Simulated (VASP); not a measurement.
Computed with PBEsol GGA, VASP's PBE PAW potentials (set 64) (plane waves; VASP).

VASP ran on this input.

### INCAR
```
SYSTEM = VN
PREC = Accurate
ENCUT = 520
EDIFF = 1E-6
NELM = 100
ALGO = Normal
LREAL = .FALSE.
LASPH = .TRUE.
ISMEAR = 1
SIGMA = 0.1
GGA = PS
LMAXMIX = 4
LWAVE = .FALSE.
LCHARG = .FALSE.
IBRION = 2
ISIF = 3
NSW = 60
EDIFFG = -0.01
```

POSCAR:
```
VN
1
    0.0000000000     2.0700000000     2.0700000000
    2.0700000000     0.0000000000     2.0700000000
    2.0700000000     2.0700000000     0.0000000000
V N
1 1
Direct
  0.0000000000   0.0000000000   0.0000000000
  0.5000000000   0.5000000000   0.5000000000
```

**KPOINTS**
```
Automatic mesh
0
Gamma
14 14 14
0 0 0
```

POTCAR, in this order: V_sv N (PBE.64 set). Program: vasp_std.

The resulting files:

File OUTCAR:
```
 ion  position               nearest neighbor table
   1  0.000  0.000  0.000-   2 2.07   2 2.07   2 2.07   2 2.07   2 2.07   2 2.07
   2  0.500  0.500  0.500-   1 2.07   1 2.07   1 2.07   1 2.07   1 2.07   1 2.07
  LATTYP: Found a face centered cubic cell.
 ALAT       =     4.1400000000
 Subroutine PRICEL returns:
 Original cell was already a primitive cell.
 Subroutine GETGRP returns: Found 48 space group operations
The static configuration has the point symmetry O_h .
The dynamic configuration has the point symmetry O_h .
 Subroutine INISYM returns: Found 48 space group operations
 Subroutine IBZKPT returns following result:
 Found    104 irreducible k-points:

 Following reciprocal coordinates:
            Coordinates               Weight
  0.000000  0.000000  0.000000      1.000000
  0.071429  0.000000  0.000000      8.000000
  0.142857  0.000000  0.000000      8.000000
  0.214286  0.000000  0.000000      8.000000
  0.285714  0.000000  0.000000      8.000000
  0.357143  0.000000  0.000000      8.000000
  0.428571  0.000000  0.000000      8.000000
  0.500000  0.000000  0.000000      4.000000
  0.071429  0.071429  0.000000      6.000000
  0.142857  0.071429  0.000000     24.000000
  0.214286  0.071429  0.000000     24.000000
  0.285714  0.071429  0.000000     24.000000
  0.357143  0.071429  0.000000     24.000000
  0.428571  0.071429  0.000000     24.000000
  0.500000  0.071429  0.000000     24.000000
 -0.428571  0.071429  0.000000     24.000000
 -0.357143  0.071429  0.000000     24.000000
 -0.285714  0.071429  0.000000     24.000000
 -0.214286  0.071429  0.000000     24.000000
 -0.142857  0.071429  0.000000     24.000000
 -0.071429  0.071429  0.000000     12.000000
  0.142857  0.142857  0.000000      6.000000
  0.214286  0.142857  0.000000     24.000000
  0.285714  0.142857  0.000000     24.000000
  0.357143  0.142857  0.000000     24.000000
  0.428571  0.142857  0.000000     24.000000
  0.500000  0.142857  0.000000     24.000000
 -0.428571  0.142857  0.000000     24.000000
 -0.357143  0.142857  0.000000     24.000000
 -0.285714  0.142857  0.000000     24.000000
 -0.214286  0.142857  0.000000     24.000000
 -0.142857  0.142857  0.000000     12.000000
  0.214286  0.214286  0.000000      6.000000
  0.285714  0.214286  0.000000     24.000000
  0.357143  0.214286  0.000000     24.000000
  0.428571  0.214286  0.000000     24.000000
  0.500000  0.214286  0.000000     24.000000
 -0.428571  0.214286  0.000000     24.000000
 -0.357143  0.214286  0.000000     24.000000
 -0.285714  0.214286  0.000000     24.000000
   k-points           NKPTS =    104   k-points in BZ     NKDIM =    104   number of bands    NBANDS=     13
   number of dos      NEDOS =    301   number of ions     NIONS =      2
   total plane-waves  NPLWV =  13824
   dimension x,y,z NGX =    24 NGY =   24 NGZ =   24
   dimension x,y,z NGXF=    48 NGYF=   48 NGZF=   48
   ions per type =               1   1
   PREC   = accura    normal or accurate (medium, high low for compatibility)
   ISTART =      0    job   : 0-new  1-cont  2-samecut
   ICHARG =      2    charge: 1-file 2-atom 10-const
   ISPIN  =      1    spin polarized calculation?
   LNONCOLLINEAR =      F non collinear calculations
   LSORBIT =      F    spin-orbit coupling
   INIWAV =      1    electr: 0-lowe 1-rand  2-diag
   ENCUT  =  520.0 eV  38.22 Ry    6.18 a.u.   5.44  5.44  5.44*2*pi/ulx,y,z
   NELM   =    100;   NELMIN=  2; NELMDL= -5     # of ELM steps
   EDIFF  = 0.1E-05   stopping-criterion for ELM
   LREAL  =      F    real-space projection
   NLSPLINE    = F    spline interpolate recip. space projectors
   LMAXMIX     =    4 max onsite mixed and CHGCAR
...
```

**OSZICAR**
```
       N       E                     dE             d eps       ncg     rms          rms(c)
DAV:   1     0.144710318027E+03    0.14471E+03   -0.99972E+03  2704   0.156E+03
DAV:   2    -0.180318822880E+02   -0.16274E+03   -0.15780E+03  2894   0.424E+02
DAV:   3    -0.256418208104E+02   -0.76099E+01   -0.75045E+01  2992   0.931E+01
DAV:   4    -0.257538042218E+02   -0.11198E+00   -0.11186E+00  3039   0.111E+01
DAV:   5    -0.257549958595E+02   -0.11916E-02   -0.11916E-02  3089   0.109E+00    0.301E+01
DAV:   6    -0.217084676617E+02    0.40465E+01   -0.32375E+01  3438   0.731E+01    0.987E+00
DAV:   7    -0.206842448286E+02    0.10242E+01   -0.84302E+00  3192   0.365E+01    0.953E+00
DAV:   8    -0.205744729533E+02    0.10977E+00   -0.10956E+00  2895   0.157E+01    0.223E+00
DAV:   9    -0.205224001068E+02    0.52073E-01   -0.13383E-01  3166   0.557E+00    0.362E-01
DAV:  10    -0.205218765695E+02    0.52354E-03   -0.83008E-03  2829   0.112E+00    0.314E-01
DAV:  11    -0.205215567374E+02    0.31983E-03   -0.88820E-04  2789   0.432E-01    0.429E-02
DAV:  12    -0.205215687728E+02   -0.12035E-04   -0.39541E-05  2744   0.953E-02    0.436E-02
DAV:  13    -0.205215616815E+02    0.70913E-05   -0.20866E-05  2764   0.692E-02    0.256E-03
DAV:  14    -0.205215616904E+02   -0.89403E-08   -0.78374E-07  1642   0.939E-03
   1 F= -.20521562E+02 E0= -.20521564E+02  d E =-.205216E+02
       N       E                     dE             d eps       ncg     rms          rms(c)
DAV:   1    -0.233204798468E+02   -0.27989E+01   -0.66156E+01  2729   0.126E+02    0.234E+01
DAV:   2    -0.208977022737E+02    0.24228E+01   -0.10057E+01  2719   0.529E+01    0.475E+00
DAV:   3    -0.205539056981E+02    0.34380E+00   -0.14048E+00  3152   0.135E+01    0.332E+00
DAV:   4    -0.204663984128E+02    0.87507E-01   -0.43243E-01  2884   0.101E+01    0.188E+00
DAV:   5    -0.204621271900E+02    0.42712E-02   -0.27910E-02  2714   0.283E+00    0.475E-01
DAV:   6    -0.204608609953E+02    0.12662E-02   -0.57271E-03  2754   0.116E+00    0.562E-02
DAV:   7    -0.204608440083E+02    0.16987E-04   -0.11856E-04  2934   0.157E-01    0.311E-02
DAV:   8    -0.204608432472E+02    0.76110E-06   -0.63216E-06  2879   0.364E-02
   2 F= -.20460843E+02 E0= -.20460947E+02  d E =0.607184E-01
       N       E                     dE             d eps       ncg     rms          rms(c)
DAV:   1    -0.217493000668E+02   -0.12885E+01   -0.26537E+01  2709   0.859E+01    0.143E+01
DAV:   2    -0.211081979007E+02    0.64110E+00   -0.80708E+00  2729   0.431E+01    0.511E+00
DAV:   3    -0.205836272401E+02    0.52457E+00   -0.12543E+00  3089   0.149E+01    0.196E+00
DAV:   4    -0.205645340414E+02    0.19093E-01   -0.19979E-01  2744   0.413E+00    0.688E-01
DAV:   5    -0.205605211327E+02    0.40129E-02   -0.14207E-02  3246   0.148E+00    0.538E-01
DAV:   6    -0.205603438704E+02    0.17726E-03   -0.79559E-03  2714   0.133E+00    0.362E-01
DAV:   7    -0.205597378110E+02    0.60606E-03   -0.18903E-03  2722   0.713E-01    0.404E-02
DAV:   8    -0.205597411024E+02   -0.32915E-05   -0.58620E-05  2719   0.952E-02    0.161E-02
DAV:   9    -0.205597413620E+02   -0.25958E-06   -0.11346E-05  3117   0.312E-02    0.746E-03
DAV:  10    -0.205597405155E+02    0.84652E-06   -0.41311E-06  2824   0.262E-02
   3 F= -.20559741E+02 E0= -.20559792E+02  d E =-.381788E-01
       N       E                     dE             d eps       ncg     rms          rms(c)
DAV:   1    -0.205599914106E+02   -0.25005E-03   -0.52865E-03  2709   0.117E+00    0.200E-01
DAV:   2    -0.205598256590E+02    0.16575E-03   -0.11353E-03  2709   0.542E-01    0.615E-02
DAV:   3    -0.205597619756E+02    0.63683E-04   -0.20529E-04  3085   0.183E-01    0.294E-02
DAV:   4    -0.205597552389E+02    0.67368E-05   -0.34245E-05  2929   0.793E-02    0.120E-02
DAV:   5    -0.205597552529E+02   -0.14007E-07   -0.19491E-06  1895   0.173E-02
   4 F= -.20559755E+02 E0= -.20559807E+02  d E =-.381936E-01
```

### OUTCAR
```
------------------------ aborting loop because EDIFF is reached ----------------------------------------
  FORCE on cell =-STRESS in cart. coord.  units (eV):
  Direction    XX          YY          ZZ          XY          YZ          ZX
  --------------------------------------------------------------------------------------
  Total        0.0024659      0.0024659      0.0024659      0.0000000      0.0000000     -0.0000000
  in kB        0.2333850      0.2333850      0.2333850      0.0000000      0.0000000     -0.0000000
  external PRESSURE =       0.2333850 kB  Pullay stress =       0.0000000 kB
  volume of cell :       16.93
      direct lattice vectors                 reciprocal lattice vectors
     0.000000000  2.037949530  2.037949530    -0.245344643  0.245344643  0.245344643
     2.037949530  0.000000000  2.037949530     0.245344643 -0.245344643  0.245344643
     2.037949530  2.037949530  0.000000000     0.245344643  0.245344643 -0.245344643
  FREE ENERGIE OF THE ION-ELECTRON SYSTEM (eV)
  ---------------------------------------------------
  free  energy   TOTEN  =       -20.5597552529 eV

  energy  without entropy=      -20.5599095384  energy(sigma->0) =      -20.55980668

 reached required accuracy - stopping structural energy minimisation
```
(Selected blocks of OUTCAR.)

CONTCAR:
```
VN
   1.00000000000000
     0.0000000000000000    2.0379495295213816    2.0379495295213816
     2.0379495295213816    0.0000000000000000    2.0379495295213816
     2.0379495295213816    2.0379495295213816    0.0000000000000000
  V               N
     1     1
Direct
     0.0000000000000000    0.0000000000000000    1.0000000000000000
     0.5000000000000000    0.5000000000000000    0.5000000000000000
```

Energy and stress use the plane-wave basis of the starting cell.

The compound is VN in the rock salt structure, which distorts at low temperature. This run relaxes it. Symmetry was kept, so distortions that lower it aren't found. The run is not spin-polarised, so no magnetic state was tried. VASP warned that the highest band is occupied, so more bands are needed.
